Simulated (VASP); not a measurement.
```xyz
3
Lattice="0.0000 3.3723 3.3723 3.3723 0.0000 3.3723 3.3723 3.3723 0.0000" Properties=species:S:1:pos:R:3 pbc="T T T"
Mg     1.6861     1.6861     1.6861
Mg     5.0584     5.0584     5.0584
Sn     0.0000     0.0000     0.0000
```

The numbers are results of MS2 meta-GGA, VASP's PBE PAW potentials (set 64) (plane waves; VASP), not measurements. Run with 520 eV cut-off, 9×9×9 Γ-centred mesh, tetrahedra with Blöchl corrections, potentials Mg Sn_d.

Unless said otherwise, spin-orbit coupling is left out, though it shifts the bands of the heavy elements here.

### Question
What does the run give for the energy per atom (σ→0), band gap (over mesh and band path) with the smallest direct gap where there is one?

### Answer

```yaml
band gap (over mesh and band path): none (metal, semimetal or under 0.01 eV)
energy per atom (σ→0): -3.683 eV/atom
```

Only differences to runs with the same potentials and settings are physical.

The compound is Mg2Sn in the antifluorite structure. It was relaxed first.
